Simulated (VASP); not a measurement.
A VASP calculation is set up with these files.

File POSCAR:
```
MnAs
1.0
  1.8600000000  -3.2216140000   0.0000000000
  1.8600000000   3.2216140000   0.0000000000
  0.0000000000   0.0000000000   5.7000000000
Mn As
2 2
direct
  0.0000000000   0.0000000000   0.5000000000
  0.0000000000   0.0000000000   0.0000000000
  0.3333330000   0.6666670000   0.2500000000
  0.6666670000   0.3333330000   0.7500000000
```

INCAR:
```
ALGO = Normal
EDIFF = 1E-6
ENCUT = 400
GGA = PE
ISIF = 2
ISMEAR = 1
ISPIN = 2
LASPH = .TRUE.
LCHARG = .FALSE.
LMAXMIX = 4
LORBIT = 10
LREAL = .FALSE.
LWAVE = .FALSE.
MAGMOM = 2*3.6 2*0.0
NELM = 100
PREC = Accurate
SIGMA = 0.1
SYSTEM = MnAs
```

KPOINTS:
```
Regular mesh
0
Gamma
  9 9 5
0 0 0
```

POTCAR, in this order: Mn_pv As (PBE.64 set). Program: vasp_std.

### Question
Translate this PBE calculation to Quantum ESPRESSO's pw.x.

### Answer
One equivalent input (not run):
```
&CONTROL
  calculation = 'scf'
  pseudo_dir = './pseudo'
  outdir = './out'
  tprnfor = .true.
  tstress = .true.
/
&SYSTEM
  ibrav = 0
  nat = 4
  ntyp = 2
  ecutwfc = 96
  occupations = 'smearing'
  smearing = 'methfessel-paxton'
  degauss = 0.00735
  input_dft = 'pbe'
  nspin = 2
  starting_magnetization(1) = 0.36
/
&ELECTRONS
  conv_thr = 7.3e-08
  electron_maxstep = 100
/
ATOMIC_SPECIES
  Mn 54.938 Mn.upf
  As 74.922 As.upf
CELL_PARAMETERS angstrom
     1.8600000   -3.2216140    0.0000000
     1.8600000    3.2216140    0.0000000
     0.0000000    0.0000000    5.7000000
ATOMIC_POSITIONS crystal
  Mn   0.0000000  0.0000000  0.5000000
  Mn   0.0000000  0.0000000  0.0000000
  As   0.3333330  0.6666670  0.2500000
  As   0.6666670  0.3333330  0.7500000
K_POINTS automatic
  9 9 5 0 0 0
```
Limits of the translation: the potentials are each code's own (VASP's PAW set, PseudoDojo norm-conserving files in pw.x), so ENCUT and ecutwfc are chosen apart and not converted; conv_thr bounds pw.x's estimated SCF error, while EDIFF bounds the energy change between steps; starting_magnetization is a fraction of the valence charge and MAGMOM a moment in μB, so they match only roughly.

The compound is MnAs in the NiAs type structure. The cell was not relaxed at this level.
